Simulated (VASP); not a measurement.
Here is the system:

```yaml
crystal:
  lattice:
    - [5.00007, -0.00005, -0.00004]
    - [0.00011, 5.00025, -0.00057]
    - [0.00009, 0.00219, 5.00804]
  atoms:
    - { symbol: K, position: [0.00079, 0.00105, 0.99665] }
    - { symbol: Ag, position: [0.49991, 0.50226, 0.48616] }
    - { symbol: Cl, position: [0.99990, 0.50467, 0.48501] }
    - { symbol: Cl, position: [0.49837, 0.49976, 0.98607] }
    - { symbol: Cl, position: [0.50103, 0.00227, 0.48613] }
```

Level of theory: PBEsol GGA, VASP's PBE PAW potentials (set 64) (plane waves; VASP 6.6.1). Settings: 400 eV cut-off, 7×7×7 Γ-centred mesh, tetrahedra with Blöchl corrections, potentials K_sv Ag Cl.

The run is not spin-polarised, so any magnetic moment on the formally d⁹ Ag(II) is left out. The cores are frozen, which limits the accuracy of field gradients.

### Question
Give the principal components of the electric field gradient (V/Å²) and the asymmetry η at each nucleus.

### Answer

```
atom     Vxx     Vyy    Vzz     η
----  ------  ------  -----  ----
K1      -0.1     0.0    0.1     -
Ag2      0.5     0.1   -0.6  0.63
Cl3   -107.7  -107.6  215.3  0.00
Cl4   -107.3  -107.2  214.5  0.00
Cl5   -107.7  -107.5  215.3  0.00
```

The structure comes from a computed database's KAgCl3 entry; how it stands against other phases isn't given here. It was relaxed first.
